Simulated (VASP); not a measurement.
VASP ran on this input.

KPOINTS:
```
Automatic mesh
0
Gamma
2 2 2
0 0 0
```

**INCAR**
```
SYSTEM = CuF
PREC = Accurate
ENCUT = 520
EDIFF = 1E-6
NELM = 25
ALGO = VeryFast
LREAL = .FALSE.
LASPH = .TRUE.
ISMEAR = 0
SIGMA = 0.05
GGA = PE
LMAXMIX = 4
LWAVE = .FALSE.
LCHARG = .FALSE.
ISIF = 2
HFSCREEN = 0.2
AEXX = 0.25
LHFCALC = .TRUE.
PRECFOCK = Fast
ISYM = 3
```

File POSCAR:
```
CuF
1
    3.1206030000     0.0000000000     0.0000000000
   -1.5603010000     2.7025210000     0.0000000000
    0.0000000000     0.0000000000     5.1108270000
Cu F
2 2
Direct
  0.6666670000   0.3333330000   0.0000000000
  0.3333330000   0.6666670000   0.5000000000
  0.6666670000   0.3333330000   0.6252000000
  0.3333330000   0.6666670000   0.1252000000
```

POTCAR, in this order: Cu F (PBE.64 set). Program: vasp_std.

The resulting files:

**standard output**
```
 POSCAR found type information on POSCAR CuF
 POSCAR found :  2 types and       4 ions
 Reading from existing POTCAR
 Reading from existing POTCAR
 LDA part: xc-table for (Slater+PW92), standard interpolation
 POSCAR, INCAR and KPOINTS ok, starting setup
 WAVECAR not read
 entering main loop
       N       E                     dE             d eps       ncg     rms          rms(c)
RMM:   1    -0.532271790741E+03   -0.53227E+03   -0.17169E+04    88   0.253E+03
RMM:   2    -0.714876954006E+03   -0.18261E+03   -0.32937E+03    88   0.440E+02
RMM:   3    -0.766807200216E+03   -0.51930E+02   -0.66132E+02    88   0.282E+02
RMM:   4    -0.784674803833E+03   -0.17868E+02   -0.28278E+02    88   0.233E+02
RMM:   5    -0.789767838994E+03   -0.50930E+01   -0.13488E+02    88   0.155E+02
RMM:   6    -0.791187731675E+03   -0.14199E+01   -0.61120E+01    88   0.940E+01
RMM:   7    -0.790463986120E+03    0.72375E+00   -0.28578E+01    88   0.688E+01
RMM:   8    -0.789758370729E+03    0.70562E+00   -0.15502E+01    88   0.470E+01
RMM:   9    -0.789745299195E+03    0.13072E-01   -0.16777E+01   281   0.383E+01
RMM:  10    -0.788972760897E+03    0.77254E+00   -0.91561E+00   307   0.199E+01
RMM:  11    -0.788836651190E+03    0.13611E+00   -0.81154E+00   307   0.182E+01
RMM:  12    -0.788875334163E+03   -0.38683E-01   -0.84476E+00   321   0.174E+01    0.113E+01
RMM:  13     0.199294307219E+03    0.98817E+03   -0.16619E+02   352   0.155E+02    0.218E+01
RMM:  14     0.189357899675E+03   -0.99364E+01   -0.99256E+01   345   0.165E+02    0.112E+01
RMM:  15     0.201826429770E+03    0.12469E+02   -0.52556E+01   329   0.980E+01    0.795E+00
RMM:  16     0.197500310843E+03   -0.43261E+01   -0.23993E+01   346   0.634E+01    0.797E+00
RMM:  17     0.198259756793E+03    0.75945E+00   -0.29817E+01   342   0.703E+01    0.100E+01
RMM:  18     0.196997973698E+03   -0.12618E+01   -0.39321E+01   351   0.902E+01    0.110E+01
RMM:  19     0.197062212670E+03    0.64239E-01   -0.45202E+01   352   0.981E+01    0.112E+01
RMM:  20     0.196853896056E+03   -0.20832E+00   -0.46592E+01   352   0.997E+01    0.113E+01
RMM:  21     0.196822042319E+03   -0.31854E-01   -0.47448E+01   352   0.101E+02    0.114E+01
RMM:  22     0.196809396689E+03   -0.12646E-01   -0.48012E+01   352   0.101E+02    0.114E+01
RMM:  23     0.196808569764E+03   -0.82693E-03   -0.47778E+01   351   0.101E+02    0.114E+01
RMM:  24     0.196821382904E+03    0.12813E-01   -0.47965E+01   352   0.101E+02    0.114E+01
RMM:  25     0.196805712261E+03   -0.15671E-01   -0.47714E+01   351   0.101E+02

 -----------------------------------------------------------------------------
|                                                                             |
|           W    W    AA    RRRRR   N    N  II  N    N   GGGG   !!!           |
|           W    W   A  A   R    R  NN   N  II  NN   N  G    G  !!!           |
|           W    W  A    A  R    R  N N  N  II  N N  N  G       !!!           |
|           W WW W  AAAAAA  RRRRR   N  N N  II  N  N N  G  GGG   !            |
|           WW  WW  A    A  R   R   N   NN  II  N   NN  G    G                |
|           W    W  A    A  R    R  N    N  II  N    N   GGGG   !!!           |
|                                                                             |
|     The electronic self-consistency was not achieved in the given           |
|     number of steps (NELM). The forces and other quantities evaluated       |
|     might not be reliable so examine the results carefully. If you find     |
|     spurious results, we suggest increasing NELM, if you were close to      |
|     convergence or switching to a different ALGO or adjusting the           |
|     density mixing parameters otherwise.                                    |
|                                                                             |
 -----------------------------------------------------------------------------

   1 F= 0.19680571E+03 E0= 0.19681052E+03  d E =-.962130E-02
```

File OUTCAR:
```
------------------------ aborting loop EDIFF was not reached (unconverged)  ----------------------------
  FORCE on cell =-STRESS in cart. coord.  units (eV):
  Direction    XX          YY          ZZ          XY          YZ          ZX
  --------------------------------------------------------------------------------------
  Total     -244.1444963   -244.1444108   -254.9763156     -0.0000452     -0.0000000      0.0000000
  in kB    -9075.2530059  -9075.2498283  -9477.8895679     -0.0016790     -0.0000000      0.0000000
  external PRESSURE =   -9209.4641341 kB  Pullay stress =       0.0000000 kB
  volume of cell :       43.10
      direct lattice vectors                 reciprocal lattice vectors
     3.120603000  0.000000000  0.000000000     0.320450887  0.185012379  0.000000000
    -1.560301000  2.702521000  0.000000000     0.000000000  0.370024877  0.000000000
     0.000000000  0.000000000  5.110827000     0.000000000  0.000000000  0.195663050
 POSITION                                       TOTAL-FORCE (eV/Angst)
 -----------------------------------------------------------------------------------
      1.56030      0.90084      0.00000        -0.000000      0.000000      0.738929
     -0.00000      1.80168      2.55541         0.000000      0.000000      0.738929
      1.56030      0.90084      3.19529        -0.000000     -0.000000     -0.738929
     -0.00000      1.80168      0.63988        -0.000000      0.000000     -0.738929
 -----------------------------------------------------------------------------------
    total drift:                               -0.027508     -0.033750     -1.410698
  FREE ENERGIE OF THE ION-ELECTRON SYSTEM (eV)
  ---------------------------------------------------
  free  energy   TOTEN  =       196.8057122610 eV

  energy  without entropy=      196.8153335633  energy(sigma->0) =      196.81052291

  exchange ACFDT corr.  =        -0.09971874  see jH, gK, PRB 81, 115126
```
(Selected blocks of OUTCAR.)

Problem. Read input and log: which fault does this run have?
A) NSW = 0, so the ions never move
B) POTCAR lists the elements in another order than POSCAR
C) NSW is too small for the relaxation to finish
D) a hybrid functional was run with ALGO = VeryFast

Solution. D, a hybrid functional was run with ALGO = VeryFast. Convergence was not reached. Against the sound run, the energy per atom (σ→0) rises by 53.378 eV/atom; the pressure falls by 956.69 GPa; the largest force increases by 0.544 eV/Å.

To mend it, set ALGO = Normal and raise NELM to 100: the mended run needs 47 electronic steps, more than the 25 allowed here.

The mended run (HSE06 screened hybrid, plane waves, VASP's PBE PAW potentials (set 64)) converges, and its OSZICAR ends with
```
   1 F= -.16702148E+02 E0= -.16702148E+02  d E =-.135870E-11
```

The structure was generated: CuF was put into the wurtzite type (P6_3mc), which need not be its known phase. The cell was not relaxed at this level.
